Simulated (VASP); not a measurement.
A run of VASP 6.6.1:

File INCAR:

```
SYSTEM = Nb2B
ALGO = Normal
EDIFF = 1E-7
ENCUT = 520
GGA = PE
ISIF = 2
ISMEAR = -1
LASPH = .True.
LCHARG = .False.
LREAL = .False.
LWAVE = .False.
NBANDS = 22
NELM = 60
PREC = Accurate
SIGMA = 0.05
```

KPOINTS

```
k-points
0
Gamma
  7 7 10
  0 0 0
```

File POSCAR:

```
Nb2B
1.0
    4.4076000000      0.0000000000      0.0000000000
   -2.2038000000      3.8171000000      0.0000000000
    0.0000000000      0.0000000000      2.6685500000
Nb B
2 1
Direct
    0.3326730000      0.6749280000      0.5046370000
    0.6696000000      0.3284870000      0.4874740000
   -0.0270100000     -0.0203700000     -0.0022150000
```

Potentials or basis: VASP PAW PBE potentials, release 64 (Nb_sv, B).

The run is started by

```bash
$ cat potpaw_PBE.64/Nb_sv/POTCAR potpaw_PBE.64/B/POTCAR > POTCAR
$ mpirun -np 1 vasp_std > vasp.out
```

Hardware: 1 thread of Intel(R) Xeon(R) 6975P-C (Granite Rapids) (shared host).

Q: How long does it take, and how much memory?

A: Wall time 91 s on 1 thread of Intel(R) Xeon(R) 6975P-C (Granite Rapids) (shared host), peak memory 0.33 GiB. Counts: scf iterations 14, k points 246.
